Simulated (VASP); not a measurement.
Runs of VASP 6.6.1 on CrInF3. Symmetry: Pm-3m, No. 221, cubic system. Conventional cell: a = 3.911 Å, b = 3.911 Å, c = 3.911 Å, α = 90.00°, β = 90.00°, γ = 90.00°. Cr (site symmetry m-3m) is surrounded by 6 F at 1.96 Å. In (site symmetry m-3m) has 12 F at 2.77 Å as nearest neighbours. F (site symmetry 4/mmm) is surrounded by 2 Cr at 1.96 Å. The cell was built by a generator and needn't be a form met in nature.

```csv
task,level,potentials or basis,spin,U,fixed moment (μB),cell,cutoff (eV),smearing,LDAUTYPE,hund's J,atoms held fixed (from 0),gap on the mesh (eV),pressure (GPa),moment (μB),relaxed volume (Å³/atom)
single point,PBE,"VASP PAW PBE potentials, release 64 (Cr_pv, In_d, F)","collinear, ferromagnetic start",-,-,as given,520,fermi-dirac 0.05 eV,-,-,-,none,29.9,3.98,-
electric field gradients,PBE+dDsC,"VASP PAW PBE potentials, release 64 (Cr_pv, In_d, F)","collinear, zero start",-,-,as given,520,fermi-dirac 0.1 eV,-,-,-,none,(a),0.00,-
relaxation of cell and atoms,LDA,"VASP PAW LDA potentials, release 64 (Cr_pv, In_d, F)","collinear, ferromagnetic start",-,-,relaxed,600,gaussian 0.05 eV,-,-,-,none,0.0,4.00,13.67
relaxation of cell and atoms,PBE,"VASP PAW PBE potentials, release 64 (Cr_pv, In_d, F)","collinear, ferromagnetic start",-,-,relaxed,600,gaussian 0.05 eV,-,-,-,none,0.0,4.00,15.24
relaxation of the atoms,PBE+D4+U,"VASP PAW PBE potentials, release 64 (Cr_sv_GW, In_d_GW, F_GW)","collinear, ferromagnetic start","Cr d U = 4.5 eV, J = 0.5 eV",4,atoms relaxed,600,gaussian 0.05 eV,1,0.5,[0],-,27.9,4.00,-
optical spectrum,RPBE+U,"VASP PAW PBE potentials, release 54 (Cr, In, F)","collinear, ferromagnetic start",Cr d U = 5.3 eV,-,volume scaled by 0.96,500,fermi-dirac 0.05 eV,-,-,-,none,(b),4.00,-
```

Alike in all rows: k mesh 7 × 7 × 7.

Question: Fill in the values left out.

Answer: (a) 16.1; (b) 45.4.

Caveats: a cell with one magnetic atom can't hold antiferromagnetic order, which such compounds often take (some runs); semilocal functionals often make such compounds metallic where correlation or magnetic order opens a gap, which also shifts bond lengths (some runs); the pressure on the cell as given is tens of GPa (some runs); so large a pressure means that the cell lies far from this level's equilibrium, or that cutoff or potentials fall short (some runs); pairwise dispersion overbinds metals, which lowers pressure and volume (some runs); the volume moved by over 15 % at a fixed basis, so the end points are rough (some runs); the cutoff is under 1.25 times the usual one of these potentials, so pressure, stress and relaxed cells hold a basis-set (Pulay) error (some runs).

A k mesh can miss the band edges, and the runs leave out spin-orbit coupling on In.

A gap of «none» marks a metal or a gap under the smearing width.

The runs don't all hold the same shells in valence.

Cost: 6 timed runs behind this (inputs of 5 atoms) took 39 s to 2.8 min of wall time each (median 62 s), on one MPI rank of AMD EPYC 9R45 (Zen 5). Among them: PBE single point, 39 s; PBE+D4+U relaxation, 68 s; LDA cell relaxation, 1.7 min; PBE cell relaxation, 2.8 min. Launch command: `mpirun -np 1 vasp_std > vasp.out`. Each time covers all that its run computed. The hosts were shared with other jobs, which can slow a run.
